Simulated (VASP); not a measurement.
# C₂H₂S: constrained molecular dynamics, by held coordinates

C₂H₂S, molecule in box, 5 atoms in the cell. PBE, constrained or biased molecular dynamics; PAW potentials C, S, H (PBE set).

| Held coordinates | MD steps done | Energy drift (meV/atom/ps) | Spread of the total energy (meV/atom) | Largest error of a constraint | Time (s) |
|---|---|---|---|---|---|
| R 1 4 | 40 | -1.32 | 0.04 | 0.00000500 | 171 |
| R 1 2 | 40 | -13.21 | 0.46 | 0.00000470 | 193 |
| A 4 1 2 | 40 | 1.49 | 0.16 | 0.00000500 | 219 |
| M 1 4 2 | 40 | -24.75 | 0.63 | 0.00000500 | 237 |
| P 1 4 1 2 | 40 | -10.57 | 0.40 | 0.00000470 | 179 |
| W 1 4 1.28 9 14 | 40 | -5.07 | 0.15 | 0.00000500 | 182 |
| cX 1 | 40 | -191.86 | 2.30 | 0.00000470 | 207 |
| X 4 | 40 | -25.32 | 0.30 | 0.00000500 | 198 |
| difference of two bonds | 40 | -17.12 | 0.37 | 0.00000500 | 201 |
| norm of two bonds | 40 | -6.69 | 0.14 | 0.00000500 | 153 |
| coordination number | 40 | 0.20 | 0.05 | 0.00000500 | 141 |
| stop when a bond passes a limit | 60 | -3.14 | 0.20 | – | 292 |

Limits: rows 1, 2, 3, 4, 5, 6, 7, 8, 9, 10, 11: the run is only 0.04 ps long, so its averages are rough; row 12: the run is only 0.06 ps long, so its averages are rough.

## Input of the first row

INCAR:
```
  PREC = Normal
  EDIFF = 1E-5
  LREAL = F
  ALGO = Normal
  NELMIN = 4
  ISYM = 0
  LWAVE = F
  LCHARG = F
  IBRION = 0
  ISIF = 2
  TEBEG = 350
  POTIM = 1.0
  RANDOM_SEED = 733037 0 0
  ENCUT = 400
  ISMEAR = 0
  SIGMA = 0.02
  MDALGO = 2
  SMASS = 0
  LBLUEOUT = T
  NSW = 40
```

KPOINTS:
```
k-points
0
Gamma
  1 1 1
```

ICONST:
```
R 1 4 0
R 1 2 7
A 4 1 2 7
M 1 4 2 7
P 1 4 1 2 7
W 1 4 1.28 9 14 7
cX 1 7
X 4 7
```

POSCAR:
```
H2C2S
1.0
   10.5000000000      0.0000000000      0.0000000000
    0.0000000000      9.0000000000      0.0000000000
    0.0000000000      0.0000000000      9.0000000000
C S H
2 1 2
Direct
    0.4066333300      0.4236833300      0.5028555600
    0.5206809500      0.4368277800      0.5055444400
    0.6805095100      0.4397277700      0.5119111100
    0.3056809500      0.4135277800      0.5002222200
    0.6943190500      0.5864722200      0.4880888900
```

Commands:
```
cat potpaw_PBE.64/C/POTCAR potpaw_PBE.64/S/POTCAR potpaw_PBE.64/H/POTCAR > POTCAR
mpirun -np 1 vasp_gam > vasp.out
```

Changes of the last row against the first:
```
- LBLUEOUT = True
- NSW = 40
+ NSW = 60
+ VALUE_MAX = 1.107
+ VALUE_MIN = 0.532
```

ICONST of row 12:
```
R 1 4 7
```

VASP 6.6.1 took 171 s on 1 core (Intel Xeon Platinum 8488C (Sapphire Rapids)), a shared host.
